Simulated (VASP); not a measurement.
Level of theory: modified Becke-Johnson potential (mBJ) with spin-orbit coupling, VASP's PBE PAW potentials (set 64) (plane waves; VASP 6.6.1).

A VASP calculation is set up with these files.

**POSCAR**
```
InP
1
    4.1687383178     0.0000000000     0.0000000000
    0.0000000000     4.1687383178     0.0000000000
    0.0000000000     0.0000000000     5.8460898798
In P
2 2
Direct
  0.0000000000   0.0000000000   0.0000000000
  0.5000000000   0.5000000000   0.5000000000
  0.5000000000   0.0000000000   0.2500000000
  0.0000000000   0.5000000000   0.7500000000
```

### INCAR
```
ALGO  =  Normal
EDIFF  =  1E-6
ENCUT  =  400
GGA_COMPAT  =  .FALSE.
ISIF  =  0
ISMEAR  =  0
LASPH  =  .TRUE.
LCHARG  =  .FALSE.
LMAXMIX  =  4
LMIXTAU  =  .TRUE.
LORBIT  =  11
LREAL  =  .FALSE.
LSORBIT  =  .TRUE.
LWAVE  =  .FALSE.
MAGMOM  =  0 0 0 0 0 0 0 0 0 0 0 0
METAGGA  =  MBJ
NELM  =  200
PREC  =  Accurate
SIGMA  =  0.05
SYSTEM  =  InP
```

### KPOINTS_OPT
```
k-points along high-symmetry lines
15
Line-mode
Reciprocal
  0.000000   0.000000   0.000000 ! GAMMA
  0.500000   0.500000   0.000000 ! S

  0.000000   0.000000   0.000000 ! GAMMA
  0.000000   0.000000   0.500000 ! Z

  0.000000   0.000000   0.000000 ! GAMMA
  0.500000   0.000000   0.000000 ! X

  0.000000   0.000000   0.000000 ! GAMMA
  0.000000   0.500000   0.000000 ! Y

  0.000000   0.000000   0.000000 ! GAMMA
  0.500000   0.000000   0.500000 ! U

  0.000000   0.000000   0.000000 ! GAMMA
  0.000000   0.500000   0.500000 ! T

  0.500000   0.500000   0.000000 ! S
  0.500000   0.500000   0.500000 ! R

  0.000000   0.000000   0.500000 ! Z
  0.500000   0.500000   0.500000 ! R
```

**KPOINTS**
```
Automatic mesh
0
Gamma
5 5 4
0 0 0
```

POTCAR, in this order: In_d P (PBE.64 set). Program: vasp_ncl.

What VASP printed:

OSZICAR:
```
       N       E                     dE             d eps       ncg     rms          rms(c)
DAV:   1     0.952413080510E+03    0.95241E+03   -0.13775E+04  1848   0.155E+03
DAV:   2     0.655206409294E+03   -0.29721E+03   -0.29104E+03  1856   0.418E+02
DAV:   3     0.615632434552E+03   -0.39574E+02   -0.38714E+02  2168   0.180E+02
DAV:   4     0.613390161437E+03   -0.22423E+01   -0.22329E+01  2292   0.426E+01
DAV:   5     0.613269233250E+03   -0.12093E+00   -0.12089E+00  3436   0.828E+00    0.157E+01
DAV:   6     0.613522165537E+03    0.25293E+00   -0.23763E+01  2060   0.506E+01    0.953E+00
DAV:   7     0.609860378936E+03   -0.36618E+01   -0.87238E+01  2284   0.737E+01    0.789E+00
DAV:   8     0.613422398265E+03    0.35620E+01   -0.71871E+00  1884   0.253E+01    0.474E+00
DAV:   9     0.614099929261E+03    0.67753E+00   -0.89811E-01  2036   0.707E+00    0.500E+00
DAV:  10     0.616226065492E+03    0.21261E+01   -0.35578E+00  2040   0.120E+01    0.299E+00
DAV:  11     0.616382439639E+03    0.15637E+00   -0.10071E+00  1924   0.541E+00    0.355E+00
DAV:  12     0.616009705742E+03   -0.37273E+00   -0.46109E-01  1980   0.378E+00    0.560E+00
DAV:  13     0.616780233396E+03    0.77053E+00   -0.29741E-01  1904   0.323E+00    0.157E+00
DAV:  14     0.616944746995E+03    0.16451E+00   -0.16053E-01  2072   0.252E+00    0.106E+00
DAV:  15     0.617026747631E+03    0.82001E-01   -0.53200E-02  2228   0.126E+00    0.942E-01
DAV:  16     0.616998284905E+03   -0.28463E-01   -0.78038E-03  2052   0.830E-01    0.983E-01
DAV:  17     0.616944889651E+03   -0.53395E-01   -0.16317E-02  1900   0.971E-01    0.743E-01
DAV:  18     0.616937786780E+03   -0.71029E-02   -0.22729E-02  1964   0.832E-01    0.622E-01
DAV:  19     0.616981306858E+03    0.43520E-01   -0.50518E-03  2064   0.721E-01    0.328E-01
DAV:  20     0.616973859724E+03   -0.74471E-02   -0.68181E-03  2028   0.583E-01    0.278E-01
DAV:  21     0.616991619546E+03    0.17760E-01   -0.78277E-04  2148   0.292E-01    0.180E-01
DAV:  22     0.617000473003E+03    0.88535E-02   -0.22895E-04  2076   0.897E-02    0.186E-01
DAV:  23     0.617017062013E+03    0.16589E-01   -0.15976E-04  2136   0.981E-02    0.134E-01
DAV:  24     0.617038178310E+03    0.21116E-01   -0.27994E-04  2096   0.127E-01    0.859E-02
DAV:  25     0.617045254458E+03    0.70761E-02   -0.24364E-04  1892   0.119E-01    0.909E-02
DAV:  26     0.617045631628E+03    0.37717E-03   -0.37571E-05  2108   0.553E-02    0.100E-01
DAV:  27     0.617049686655E+03    0.40550E-02   -0.27678E-05  1948   0.322E-02    0.683E-02
DAV:  28     0.617056766953E+03    0.70803E-02   -0.47872E-05  2100   0.614E-02    0.321E-02
DAV:  29     0.617058293935E+03    0.15270E-02   -0.25744E-05  2216   0.536E-02    0.220E-02
DAV:  30     0.617060354755E+03    0.20608E-02   -0.79237E-06  2120   0.319E-02    0.102E-02
DAV:  31     0.617060810635E+03    0.45588E-03   -0.20640E-06  1536   0.876E-03    0.589E-03
DAV:  32     0.617061286425E+03    0.47579E-03   -0.51914E-07  1204   0.554E-03    0.495E-03
DAV:  33     0.617061974850E+03    0.68843E-03   -0.77178E-07  1148   0.608E-03    0.428E-03
DAV:  34     0.617062826303E+03    0.85145E-03   -0.32991E-07   992   0.471E-03    0.180E-03
DAV:  35     0.617063086864E+03    0.26056E-03   -0.23268E-07   984   0.433E-03    0.189E-03
DAV:  36     0.617063235698E+03    0.14883E-03   -0.69300E-08   972   0.316E-03    0.135E-03
DAV:  37     0.617063443603E+03    0.20790E-03   -0.33155E-08   972   0.226E-03    0.467E-04
DAV:  38     0.617063562344E+03    0.11874E-03   -0.27027E-08   972   0.144E-03    0.597E-04
DAV:  39     0.617063511149E+03   -0.51195E-04   -0.10303E-08   972   0.783E-04    0.353E-04
DAV:  40     0.617063507385E+03   -0.37642E-05   -0.35920E-09   960   0.613E-04    0.424E-04
DAV:  41     0.617063535167E+03    0.27782E-04   -0.32133E-09   960   0.697E-04    0.610E-04
DAV:  42     0.617063533095E+03   -0.20727E-05   -0.19170E-09   948   0.425E-04    0.706E-04
DAV:  43     0.617063530296E+03   -0.27984E-05   -0.12942E-09   948   0.313E-04    0.789E-04
DAV:  44     0.617063532592E+03    0.22960E-05   -0.11449E-09   948   0.265E-04    0.980E-04
DAV:  45     0.617063522070E+03   -0.10522E-04   -0.91642E-10   948   0.339E-04    0.964E-04
DAV:  46     0.617063499486E+03   -0.22584E-04   -0.11152E-09   948   0.385E-04    0.698E-04
DAV:  47     0.617063482987E+03   -0.16499E-04   -0.50883E-10   948   0.170E-04    0.579E-04
DAV:  48     0.617063470300E+03   -0.12688E-04   -0.25620E-10   948   0.220E-04    0.501E-04
DAV:  49     0.617063490168E+03    0.19869E-04   -0.63528E-10   948   0.166E-04    0.201E-04
DAV:  50     0.617063467623E+03   -0.22545E-04   -0.83501E-10   948   0.365E-04    0.194E-04
DAV:  51     0.617063495798E+03    0.28175E-04   -0.78211E-10   948   0.303E-04    0.748E-05
DAV:  52     0.617063505619E+03    0.98209E-05   -0.35928E-10   948   0.176E-04    0.106E-04
DAV:  53     0.617063514073E+03    0.84539E-05   -0.10244E-10   948   0.140E-04    0.191E-04
DAV:  54     0.617063514864E+03    0.79070E-06   -0.55895E-11   948   0.681E-05
   1 F= 0.61706351E+03 E0= 0.61706351E+03  d E =-.100723E-11  mag=    -0.0000    -0.0000     0.0000
       N       E                     dE             ncg
       N       E                     dE             ncg
       N       E                     dE             ncg
       N       E                     dE             ncg
       N       E                     dE             ncg
       N       E                     dE             ncg
```

OUTCAR:
```
------------------------ aborting loop because EDIFF is reached ----------------------------------------
  volume of cell :      101.60
      direct lattice vectors                 reciprocal lattice vectors
     4.168738318  0.000000000  0.000000000     0.239880732  0.000000000  0.000000000
     0.000000000  4.168738318  0.000000000     0.000000000  0.239880732  0.000000000
     0.000000000  0.000000000  5.846089880     0.000000000  0.000000000  0.171054503
  FREE ENERGIE OF THE ION-ELECTRON SYSTEM (eV)
  ---------------------------------------------------
  free  energy   TOTEN  =       617.0635148635 eV

  energy  without entropy=      617.0635148635  energy(sigma->0) =      617.06351486

     CMBJ =    1.0000

     CMBJA=   -0.0120

     CMBJB=    1.0230

     CMBJE=    0.5000

    CMBJ =    1.2224

 total charge

# of ion       s       p       d       tot
------------------------------------------
    1        0.752   0.772   9.921  11.445
    2        0.752   0.772   9.921  11.445
    3        0.998   1.547   0.000   2.545
    4        0.998   1.547   0.000   2.545
--------------------------------------------------
tot          3.501   4.637  19.842  27.979

 magnetization (x)

# of ion       s       p       d       tot
------------------------------------------
    1        0.000   0.000   0.000   0.000
    2        0.000   0.000   0.000   0.000
    3        0.000   0.000   0.000   0.000
    4        0.000   0.000   0.000   0.000
--------------------------------------------------
tot          0.000   0.000   0.000   0.000

 magnetization (y)

# of ion       s       p       d       tot
------------------------------------------
    1        0.000   0.000  -0.000   0.000
    2        0.000   0.000  -0.000   0.000
    3       -0.000   0.000   0.000   0.000
    4        0.000  -0.000   0.000  -0.000
--------------------------------------------------
tot         -0.000   0.000  -0.000  -0.000

 magnetization (z)

# of ion       s       p       d       tot
------------------------------------------
    1       -0.000  -0.000   0.000  -0.000
    2       -0.000  -0.000   0.000  -0.000
    3        0.000  -0.000   0.000  -0.000
    4        0.000   0.000   0.000   0.000
--------------------------------------------------
tot         -0.000  -0.000   0.000  -0.000

 Ion:    1  E_soc:     -0.0655090

 Ion:    2  E_soc:     -0.0655090

 Ion:    3  E_soc:     -0.0010436

 Ion:    4  E_soc:     -0.0010436
```
(Selected blocks of OUTCAR.)

File OUTCAR:
```
 val. band max:        5.0357431824   @ k =   0.0000   0.0000   0.0000

 cond. band min:       6.6125932091   @ k =   0.0000   0.0000   0.0000


 Fermi energy:         5.2562731399

 k-point     1 :       0.0000    0.0000    0.0000
  band No.  band energies     occupation
      1      -9.9686      1.00000
      2      -9.9686      1.00000
      3      -9.9209      1.00000
      4      -9.9209      1.00000
      5      -9.9176      1.00000
      6      -9.9176      1.00000
      7      -9.8772      1.00000
      8      -9.8772      1.00000
      9      -9.1521      1.00000
     10      -9.1521      1.00000
     11      -9.1351      1.00000
     12      -9.1351      1.00000
     13      -9.0143      1.00000
     14      -9.0143      1.00000
     15      -9.0102      1.00000
     16      -9.0102      1.00000
     17      -9.0097      1.00000
     18      -9.0097      1.00000
     19      -8.9789      1.00000
     20      -8.9789      1.00000
     21      -6.2450      1.00000
     22      -6.2450      1.00000
     23      -3.9924      1.00000
     24      -3.9924      1.00000
     25      -0.3014      1.00000
     26      -0.3014      1.00000
     27       2.7808      1.00000
     28       2.7808      1.00000
     29       2.8646      1.00000
     30       2.8646      1.00000
     31       4.9291      1.00000
     32       4.9291      1.00000
     33       5.0047      1.00000
     34       5.0047      1.00000
     35       5.0357      1.00000
     36       5.0357      1.00000
     37       6.6126      0.00000
     38       6.6126      0.00000
     39       7.4803      0.00000
     40       7.4803      0.00000
     41       7.9247      0.00000
     42       7.9247      0.00000
     43       9.4449      0.00000
     44       9.4449      0.00000

 k-point     2 :       0.2000    0.0000    0.0000
  band No.  band energies     occupation
      1      -9.9881      1.00000
      2      -9.9418      1.00000
      3      -9.9270      1.00000
      4      -9.9266      1.00000
...
```

mBJ is a potential without an energy functional, so only the levels count.

The compound is InP in the zinc blende structure. This cell stands for a film at a nominal in-plane strain of 0 %, but it is slightly tetragonal: c/a is 1.402, where unstrained cubic zinc blende has √2 in this setting. The top of the valence band at Γ is therefore split by this distortion as well as by spin-orbit coupling.
